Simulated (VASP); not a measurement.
Calculation: PBE GGA, VASP's PBE PAW potentials (set 64) (plane waves; VASP).

A VASP calculation is set up with these files.

POSCAR:
```
Tm
1
    3.5821420000     0.0000000000     0.0000000000
   -1.7910710000     3.1022260000     0.0000000000
    0.0000000000     0.0000000000     5.5170180000
Tm
2
Direct
  0.3333330000   0.6666670000   0.2500000000
  0.6666670000   0.3333330000   0.7500000000
```

### KPOINTS
```
Automatic
0
Gamma
  5 5 3
0 0 0
```

INCAR:
```
# general
SYSTEM  = Tm
PREC    = Accurate
ENCUT   = 300
LREAL   = F
LASPH   = T

# electronic loop
EDIFF   = 1E-6
NELM    = 100
ALGO    = Normal
LMAXMIX = 6

# smearing
ISMEAR  = 0
SIGMA   = 0.1

# functional
GGA     = PE

# spin
ISPIN   = 2

# ions
ISIF    = 2

# output
LWAVE   = F
LCHARG  = F
LORBIT  = 11
```

POTCAR, in this order: Tm (PBE.64 set). Program: vasp_std. The INCAR's line for the spin-polarised start is left out here.

Output of the run:

**OUTCAR**
```
 ion  position               nearest neighbor table
   1  0.333  0.667  0.250-   2 3.45   2 3.45   2 3.45   2 3.45   2 3.45   2 3.45
   2  0.667  0.333  0.750-   1 3.45   1 3.45   1 3.45   1 3.45   1 3.45   1 3.45
  LATTYP: Found a hexagonal cell.
 ALAT       =     3.5821420000
 C/A-ratio  =     1.5401449747
 Subroutine PRICEL returns:
 Original cell was already a primitive cell.
 Subroutine GETGRP returns: Found 24 space group operations
The static configuration has the point symmetry D_3d.
 The point group associated with its full space group is D_6h.
The dynamic configuration has the point symmetry D_3d.
The overall configuration has the point symmetry D_3d.
 Subroutine INISYM returns: Found 24 space group operations
 Subroutine IBZKPT returns following result:
 Found     10 irreducible k-points:

 Following reciprocal coordinates:
            Coordinates               Weight
  0.000000  0.000000  0.000000      1.000000
  0.200000 -0.000000  0.000000      6.000000
  0.400000  0.000000  0.000000      6.000000
  0.200000  0.200000  0.000000      6.000000
  0.400000  0.200000  0.000000      6.000000
  0.000000  0.000000  0.333333      2.000000
...
```

OSZICAR:
```
       N       E                     dE             d eps       ncg     rms          rms(c)
DAV:   1     0.268255250247E+03    0.26826E+03   -0.12900E+04  1549   0.364E+03
DAV:   2     0.383677463915E+02   -0.22989E+03   -0.22078E+03  1373   0.436E+02
DAV:   3     0.966722592231E+00   -0.37401E+02   -0.36304E+02  1587   0.129E+02
DAV:   4    -0.696629797693E+01   -0.79330E+01   -0.78193E+01  2219   0.498E+01
DAV:   5    -0.750651724559E+01   -0.54022E+00   -0.52459E+00  1822   0.176E+01    0.282E+01
DAV:   6    -0.773620925780E+01   -0.22969E+00   -0.72192E-01  1980   0.113E+01    0.210E+01
DAV:   7    -0.127138251453E+02   -0.49776E+01   -0.86767E+00  1269   0.614E+01    0.312E+01
DAV:   8    -0.807072728968E+01    0.46431E+01   -0.28088E+01  1300   0.431E+01    0.174E+01
DAV:   9    -0.803475130193E+01    0.35976E-01   -0.17806E+00  1472   0.307E+01    0.874E+00
DAV:  10    -0.797554511013E+01    0.59206E-01   -0.38507E-01  1977   0.901E+00    0.322E+00
DAV:  11    -0.799118208427E+01   -0.15637E-01   -0.88616E-02  1995   0.214E+00    0.325E+00
DAV:  12    -0.799690202480E+01   -0.57199E-02   -0.20732E-02  1729   0.264E+00    0.331E+00
DAV:  13    -0.798839838370E+01    0.85036E-02   -0.89098E-03  1763   0.367E+00    0.310E+00
DAV:  14    -0.800836909451E+01   -0.19971E-01   -0.20587E-01  1580   0.677E+00    0.292E+00
DAV:  15    -0.798978398523E+01    0.18585E-01   -0.10720E-02  1892   0.205E+00    0.283E+00
DAV:  16    -0.796855608422E+01    0.21228E-01   -0.32034E-02  1556   0.256E+00    0.247E+00
DAV:  17    -0.795607733535E+01    0.12479E-01   -0.48049E-02  1837   0.395E+00    0.193E+00
DAV:  18    -0.795372313299E+01    0.23542E-02   -0.10009E-02  1765   0.185E+00    0.770E-01
DAV:  19    -0.795435800297E+01   -0.63487E-03   -0.28197E-03  1863   0.678E-01    0.595E-01
DAV:  20    -0.795435553046E+01    0.24725E-05   -0.11879E-03  1918   0.717E-01    0.265E-01
DAV:  21    -0.795428059103E+01    0.74939E-04   -0.74348E-04  1998   0.551E-01    0.136E-01
DAV:  22    -0.795429747887E+01   -0.16888E-04   -0.48471E-04  1852   0.368E-01    0.991E-02
DAV:  23    -0.795431150350E+01   -0.14025E-04   -0.81914E-05  1943   0.134E-01    0.439E-02
DAV:  24    -0.795431600912E+01   -0.45056E-05   -0.23133E-05  1588   0.654E-02    0.360E-02
DAV:  25    -0.795431431190E+01    0.16972E-05   -0.20306E-05  1374   0.534E-02    0.335E-02
DAV:  26    -0.795431521140E+01   -0.89950E-06   -0.22569E-06   897   0.215E-02
   1 F= -.79543152E+01 E0= -.79218948E+01  d E =-.648408E-01  mag=     2.1416
```

**OUTCAR**
```
------------------------ aborting loop because EDIFF is reached ----------------------------------------
  FORCE on cell =-STRESS in cart. coord.  units (eV):
  Direction    XX          YY          ZZ          XY          YZ          ZX
  --------------------------------------------------------------------------------------
  Total       -0.2750645     -0.2750645      0.6335879      0.0000000     -0.0000000      0.0000000
  in kB       -7.1882719     -7.1882720     16.5575785      0.0000000     -0.0000000      0.0000000
  external PRESSURE =       0.7270115 kB  Pullay stress =       0.0000000 kB
  volume of cell :       61.31
      direct lattice vectors                 reciprocal lattice vectors
     3.582142000  0.000000000  0.000000000     0.279162579  0.161174589  0.000000000
    -1.791071000  3.102226000  0.000000000     0.000000000  0.322349178  0.000000000
     0.000000000  0.000000000  5.517018000     0.000000000  0.000000000  0.181257339
 POSITION                                       TOTAL-FORCE (eV/Angst)
 -----------------------------------------------------------------------------------
     -0.00000      2.06815      1.37925         0.000000      0.000000      0.000000
      1.79107      1.03407      4.13776        -0.000000      0.000000      0.000000
 -----------------------------------------------------------------------------------
    total drift:                               -0.005141      0.002968     -0.001460
  FREE ENERGIE OF THE ION-ELECTRON SYSTEM (eV)
  ---------------------------------------------------
  free  energy   TOTEN  =        -7.9543152114 eV

  energy  without entropy=       -7.8894744370  energy(sigma->0) =       -7.92189482

 total charge

# of ion       s       p       d       f       tot
--------------------------------------------------
    1        2.216   5.929   0.402  12.477  21.025
    2        2.216   5.929   0.402  12.477  21.025
--------------------------------------------------
tot          4.433  11.859   0.804  24.953  42.049

 magnetization (x)

# of ion       s       p       d       f       tot
--------------------------------------------------
    1        0.002  -0.043  -0.068   1.334   1.226
    2        0.002  -0.043  -0.068   1.334   1.226
--------------------------------------------------
tot          0.004  -0.086  -0.135   2.668   2.451
```
(Selected blocks of OUTCAR.)

At this cut-off the stress carries a Pulay error, which pulls relaxed volumes low.  The run starts ferromagnetic, with 2 μB on each atom. The open 4f shell is in the valence, and plain PBE without a Hubbard U or spin–orbit coupling describes it poorly: partly filled 4f bands sit at the Fermi level, so the moment and 4f filling shouldn't be taken as those of real thulium.

The structure comes from a computed database's Tm entry; how it stands against other phases isn't given here. The cell was not relaxed at this level. The k-mesh is coarse (spacing up to 0.41 per Å, 2π included), so the numbers may not be converged in it. The run is one of a series of settings (KPOINTS 5×5×3 Γ-centred mesh against the base run), some of them coarse on purpose.
